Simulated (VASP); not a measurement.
# Cr2B3 (P6/mmm) in VASP: a series of runs, part 2 of 2

VASP 6.6.1.

## 3. Single point, PBE

File INCAR:

```
SYSTEM = Cr2B3
PREC = Accurate
ENCUT = 500
EDIFF = 1E-6
ISMEAR = 0
SIGMA = 0.1
LREAL = .FALSE.
LASPH = .TRUE.
NELM = 120
ALGO = Normal
ISIF = 2
LWAVE = .FALSE.
LCHARG = .FALSE.
GGA = PE
NBANDS = 24
GGA_COMPAT = .FALSE.
```

File KPOINTS:

```
regular mesh
0
G
  12 12 10
  0 0 0
```

File POSCAR:

```
Cr2B3
1.0
    3.9942101140      0.0000000000      0.0000000000
   -1.9971050570      3.4590874268      0.0000000000
    0.0000000000      0.0000000000      3.6125656052
Cr B
2 3
Direct
    0.3333333333      0.6666666667      0.0000000000
    0.6666666667      0.3333333333      0.0000000000
    0.5000000000      0.0000000000      0.5000000000
    0.0000000000      0.5000000000      0.5000000000
    0.5000000000      0.5000000000      0.5000000000
```

Potentials or basis: VASP PAW PBE potentials, release 64 (Cr_pv, B).

Launch:

```sh
$ cat potpaw_PBE.64/Cr_pv/POTCAR potpaw_PBE.64/B/POTCAR > POTCAR
$ mpirun -np 1 vasp_std > vasp.out
```

OUTCAR:

```text
SYSTEM = Cr2B3
   PREC = Accurate
   ENCUT = 500
   EDIFF = 1E-6
   ISMEAR = 0
   LREAL = .FALSE.
   LASPH = .TRUE.
   NELM = 120
   ISIF = 2
   GGA = PE

 ion  position               nearest neighbor table
   1  0.333  0.667  0.000-   4 2.14   4 2.14   3 2.14   3 2.14   5 2.14   5 2.14   2 2.31   2 2.31
                             2 2.31
   2  0.667  0.333  0.000-   4 2.14   4 2.14   3 2.14   3 2.14   5 2.14   5 2.14   1 2.31   1 2.31
                             1 2.31
   3  0.500  0.000  0.500-   4 2.00   5 2.00   5 2.00   4 2.00   1 2.14   2 2.14   1 2.14   2 2.14

   4  0.000  0.500  0.500-   5 2.00   5 2.00   3 2.00   3 2.00   1 2.14   2 2.14   1 2.14   2 2.14

   5  0.500  0.500  0.500-   4 2.00   4 2.00   3 2.00   3 2.00   1 2.14   2 2.14   1 2.14   2 2.14

  LATTYP: Found a hexagonal cell.
 ALAT       =     3.9942101140
 C/A-ratio  =     0.9044505677

  Lattice vectors:

 A1 = (   3.9942101140,   0.0000000000,   0.0000000000)
 A2 = (  -1.9971050570,   3.4590874268,   0.0000000000)
 A3 = (   0.0000000000,   0.0000000000,   3.6125656052)

Analysis of symmetry for initial positions (statically):
=====================================================================
 Subroutine PRICEL returns:
 Original cell was already a primitive cell.

 Routine SETGRP: Setting up the symmetry group for a
 hexagonal supercell.

 Subroutine GETGRP returns: Found 24 space group operations
 (whereof 24 operations were pure point group operations)
 out of a pool of 24 trial point group operations.

The static configuration has the point symmetry D_6h.

Analysis of symmetry for dynamics (positions and initial velocities):
=====================================================================
 Subroutine PRICEL returns:
 Original cell was already a primitive cell.

 Routine SETGRP: Setting up the symmetry group for a
 hexagonal supercell.

 Subroutine GETGRP returns: Found 24 space group operations
 (whereof 24 operations were pure point group operations)
 out of a pool of 24 trial point group operations.

The dynamic configuration has the point symmetry D_6h.

 Subroutine INISYM returns: Found 24 space group operations
 (whereof 24 operations are pure point group operations),
 and found     1 'primitive' translations

----------------------------------------------------------------------------------------

                                     Primitive cell

  volume of cell :      49.9124

  direct lattice vectors                    reciprocal lattice vectors
     3.994210114  0.000000000  0.000000000     0.250362392  0.144546795  0.000000000
    -1.997105057  3.459087427  0.000000000     0.000000000  0.289093589  0.000000000
     0.000000000  0.000000000  3.612565605     0.000000000  0.000000000  0.276811582

  length of vectors
     3.994210114  3.994210114  3.612565605     0.289093589  0.289093589  0.276811582

  position of ions in fractional coordinates (direct lattice)
     0.333333333  0.666666667  0.000000000
     0.666666667  0.333333333  0.000000000
     0.500000000  0.000000000  0.500000000
     0.000000000  0.500000000  0.500000000
     0.500000000  0.500000000  0.500000000

  ion indices of the primitive-cell ions
   primitive index   ion index
                 1           1
                 2           2
                 3           3
                 4           4
                 5           5

[... 23 lines left out ...]

 Found    114 irreducible k-points:

 Following reciprocal coordinates:
            Coordinates               Weight
  0.000000  0.000000  0.000000      1.000000
  0.083333 -0.000000  0.000000      6.000000
  0.166667 -0.000000  0.000000      6.000000
  0.250000 -0.000000  0.000000      6.000000
  0.333333 -0.000000  0.000000      6.000000
  0.416667  0.000000  0.000000      6.000000
[... 16 lines left out ...]
  0.250000 -0.000000  0.100000     12.000000
  0.333333 -0.000000  0.100000     12.000000
 [... further k-points ...]
   k-points           NKPTS =    114   k-points in BZ     NKDIM =    114   number of bands    NBANDS=     24
   number of dos      NEDOS =    301   number of ions     NIONS =      5
   total plane-waves  NPLWV =  25200
   dimension x,y,z NGX =    30 NGY =   30 NGZ =   28
   dimension x,y,z NGXF=    60 NGYF=   60 NGZF=   56
   ions per type =               2   3
   NGX,Y,Z   is equivalent  to a cutoff of  12.49, 12.49, 12.89 a.u.
   NGXF,Y,Z  is equivalent  to a cutoff of  24.97, 24.97, 25.77 a.u.
 SYSTEM =  Cr2B3
   PREC   = accura    normal or accurate (medium, high low for compatibility)
   ISTART =      0    job   : 0-new  1-cont  2-samecut
   ICHARG =      2    charge: 1-file 2-atom 10-const
   ISPIN  =      1    spin polarized calculation?
   LNONCOLLINEAR =      F non collinear calculations
   LSORBIT =      F    spin-orbit coupling
   LASPH  =      T    aspherical Exc in radial PAW
   ENCUT  =  500.0 eV  36.75 Ry    6.06 a.u.   7.28  7.28  6.59*2*pi/ulx,y,z
   NELM   =    120;   NELMIN=  2; NELMDL= -5     # of ELM steps
   EDIFF  = 0.1E-05   stopping-criterion for ELM
   LREAL  =      F    real-space projection
   EDIFFG = 0.1E-04   stopping-criterion for IOM
   NSW    =      0    number of steps for IOM
   IBRION =     -1    ionic relax: 0-MD 1-quasi-New 2-CG
   NFREE  =      0    steps in history (QN), initial steepest desc. (CG)
   ISIF   =      2    stress and relaxation
   ISYM   =      2    0-nonsym 1-usesym 2-fastsym
   POTIM  = 0.5000    time-step for ionic-motion
   TEBEG  =    0.0;   TEEND  =   0.0 temperature during run
   PSTRESS=    0.0 pullay stress
   NELECT =      33.0000    total number of electrons
   NUPDOWN=      -1.0000    fix difference up-down
   EMIN   =  10.00;   EMAX   =-10.00  energy-range for DOS
   EFERMI =   0.00;   METHOD = LEGACY
   ISMEAR =     0;   SIGMA  =   0.10  broadening in eV -4-tet -1-fermi 0-gaus
   EFERMI_NEDOS =   21; number of points for ismear=-14 and -15
   IALGO  =     38    algorithm
   IMIX   =      4    mixing-type and parameters
     AMIX     =   0.40;   BMIX     =  1.00
     AMIX_MAG =   1.60;   BMIX_MAG =  1.00
  volume/ion in A,a.u.               =       9.98        67.37
  Fermi-wavevector in a.u.,A,eV,Ry     =   1.426188  2.695104 27.674412  2.034012
  Thomas-Fermi vector in A             =   2.546492
   LORBIT       =      0    0 simple, 1 ext, 2 COOP (PROOUT), +10 PAW based schemes
   GGA     = PE    functional components
   LHFCALC =     F    Hartree Fock is set to
   AEXX    =    0.0000 exact exchange contribution
   IVDW    =     0    specifies the selected vdW correction
   LEPSILON=     F    determine dielectric tensor
   LRPA    =     F    only Hartree local field effects (RPA)
 non-spin polarized calculation
 Gauss-broadening in eV      SIGMA  =   0.10
  energy-cutoff  :      500.00
  volume of cell :       49.91
 maximum number of plane-waves:      1310
 NGX is ok and might be reduce to    30
   NGX = 15   NGY = 15   NGZ = 13

 number of electron      33.0000016 magnetization

 Free energy of the ion-electron system (eV)
  ---------------------------------------------------
  ext. energy  EPLUGINS =         0.00000000
  ---------------------------------------------------
  free energy    TOTEN  =       -37.86775494 eV

  energy without entropy =      -37.85615221  energy(sigma->0) =      -37.86195358

 E-fermi :   7.1682     XC(G=0): -11.9692

 val. band max:        7.1666205690   @ k =   0.2500   0.1667   0.5000
 cond. band min:       7.1715727888   @ k =   0.2500   0.1667   0.3000
 fundamental gap:      0.0049522198
 Fermi energy:         7.1682032842

 k-point     1 :       0.0000    0.0000    0.0000
  band No.  band energies     occupation
      1     -36.0468      2.00000
      2     -36.0468      2.00000
      3     -35.9503      2.00000
      4     -35.7232      2.00000
      5     -35.3127      2.00000
      6     -35.3127      2.00000
[... 637 lines left out ...]
     23      11.2556      0.00000
     24      13.1951      0.00000

 [... further k-points ...]
[... 5 lines left out ...]
  --------------------------------------------------------------------------------------
  -------------------------------------------------------------------------------------
  Total       -0.0857511     -0.0857511      0.0067672     -0.0000000      0.0000000      0.0000000
  in kB       -2.7525952     -2.7525952      0.2172263     -0.0000000      0.0000000      0.0000000
  external PRESSURE =      -1.7626547 kB  Pullay stress =       0.0000000 kB

 VOLUME and BASIS-vectors are now :
 -----------------------------------------------------------------------------
  energy-cutoff  :      500.00
  volume of cell :       49.91
      direct lattice vectors                 reciprocal lattice vectors
     3.994210114  0.000000000  0.000000000     0.250362392  0.144546795  0.000000000
    -1.997105057  3.459087427  0.000000000     0.000000000  0.289093589  0.000000000
     0.000000000  0.000000000  3.612565605     0.000000000  0.000000000  0.276811582

 POSITION                                       TOTAL-FORCE (eV/Angst)
 -----------------------------------------------------------------------------------
     -0.00000      2.30606      0.00000        -0.000000      0.000000      0.000000
      1.99711      1.15303      0.00000         0.000000      0.000000      0.000000
      1.99711      0.00000      1.80628        -0.000000      0.000000      0.000000
     -0.99855      1.72954      1.80628        -0.000000      0.000000      0.000000
      0.99855      1.72954      1.80628        -0.000000      0.000000      0.000000
 -----------------------------------------------------------------------------------
    total drift:                               -0.000000      0.000000      0.000000

  FREE ENERGIE OF THE ION-ELECTRON SYSTEM (eV)
  ---------------------------------------------------
  free  energy   TOTEN  =       -37.8677549423 eV

  energy  without entropy=      -37.8561522146  energy(sigma->0) =      -37.86195358
```

OSZICAR:

```text
N       E                     dE             d eps       ncg     rms          rms(c)
DAV:   1     0.313866373950E+03    0.31387E+03   -0.17636E+04  5488   0.144E+03
DAV:   2    -0.279633347067E+02   -0.34183E+03   -0.32568E+03  5624   0.430E+02
DAV:   3    -0.448623166135E+02   -0.16899E+02   -0.16283E+02  6792   0.103E+02
DAV:   4    -0.452099878506E+02   -0.34767E+00   -0.34730E+00  6304   0.140E+01
DAV:   5    -0.452198807981E+02   -0.98929E-02   -0.98924E-02  7888   0.227E+00    0.288E+01
DAV:   6    -0.458946926730E+02   -0.67481E+00   -0.85793E+01  6280   0.910E+01    0.233E+01
DAV:   7    -0.380394223928E+02    0.78553E+01   -0.41291E+01  6320   0.634E+01    0.580E+00
DAV:   8    -0.379283694400E+02    0.11105E+00   -0.18855E+00  5808   0.981E+00    0.246E+00
DAV:   9    -0.378710685873E+02    0.57301E-01   -0.23273E-01  6888   0.423E+00    0.972E-01
DAV:  10    -0.378675397904E+02    0.35288E-02   -0.22608E-02  6872   0.142E+00    0.208E-01
DAV:  11    -0.378677802222E+02   -0.24043E-03   -0.27379E-03  7544   0.476E-01    0.126E-01
DAV:  12    -0.378677564465E+02    0.23776E-04   -0.48886E-04  6904   0.219E-01    0.294E-02
DAV:  13    -0.378677541163E+02    0.23302E-05   -0.37419E-05  7448   0.563E-02    0.675E-03
DAV:  14    -0.378677549423E+02   -0.82596E-06   -0.21269E-06  6168   0.936E-03
   1 F= -.37867755E+02 E0= -.37861954E+02  d E =-.116027E-01
```

It took 4.1 min on 1 thread of AMD EPYC 7R13, shared host; peak memory 0.21 GiB.

What came out:

* Free energy: -37.8678 eV
* Pressure: -0.2 GPa
* Band gap on the k mesh: zero (an odd number of electrons rules out a gap without spin polarisation)

Caveat: the run has no spin polarisation.

## 4. Single point, PBE, collinear spin, ferromagnetic start

File INCAR:

```
SYSTEM = Cr2B3
PREC = Accurate
ENCUT = 500
EDIFF = 1E-6
ISMEAR = 0
SIGMA = 0.1
LREAL = .False.
LASPH = .True.
NELM = 200
ALGO = Normal
ISIF = 2
LWAVE = .False.
LCHARG = .False.
ISPIN = 2
MAGMOM = 3 3 0 0 0
LORBIT = 11
LMAXMIX = 4
GGA = PE
NBANDS = 28
GGA_COMPAT = .False.
```

File KPOINTS:

```
Automatic mesh
0
Gamma
  6 6 4
  0 0 0
```

POSCAR: that of step 3 with these lines changed.

```diff
@@ -2,5 +2,5 @@
 1.0
-    3.9942101140      0.0000000000      0.0000000000
-   -1.9971050570      3.4590874268      0.0000000000
-    0.0000000000      0.0000000000      3.6125656052
+    3.9910109370     -0.0000000033      0.0000000000
+   -1.9955054657      3.4563168599      0.0000000000
+    0.0000000000      0.0000000000      3.6127107301
 Cr B
```

Launch:

```sh
$ cat potpaw_PBE.64/Cr_pv/POTCAR potpaw_PBE.64/B/POTCAR > POTCAR
$ mpirun -np 1 vasp_std > vasp.out
```

It took 2.3 min on 1 thread of AMD EPYC 7R13, shared host; peak memory 0.17 GiB.

It converged, with:

```yaml
Free_energy: -37.8800 eV
Pressure: 0.0 GPa
Net_moment: 0.00 μB per cell
Valence_electrons_inside_the_program's_atomic_spheres: Cr 11.32; B 1.82
```

Levels at points of the mesh, in eV from the Fermi level:
Spin up:
```
           k point  band 15  band 16  band 17  band 18  band 19  band 20
(0.00, 0.00, 0.00)    -2.22    -2.22     0.63     0.63     1.45     1.45
(0.50, 0.00, 0.00)    -1.83    -1.75     1.13     1.45     2.38     2.46
(0.00, 0.00, 0.50)    -1.42    -1.42    -0.57    -0.57     0.31     2.88
(0.50, 0.00, 0.50)    -1.12    -0.33    -0.10     0.09     1.28     1.78
```
Spin down:
```
           k point  band 15  band 16  band 17  band 18  band 19  band 20
(0.00, 0.00, 0.00)    -2.22    -2.22     0.63     0.63     1.45     1.45
(0.50, 0.00, 0.00)    -1.83    -1.75     1.13     1.45     2.38     2.46
(0.00, 0.00, 0.50)    -1.42    -1.42    -0.57    -0.57     0.31     2.88
(0.50, 0.00, 0.50)    -1.12    -0.34    -0.10     0.09     1.28     1.78
```

Caveat: the k points lie up to 0.43 Å⁻¹ apart.
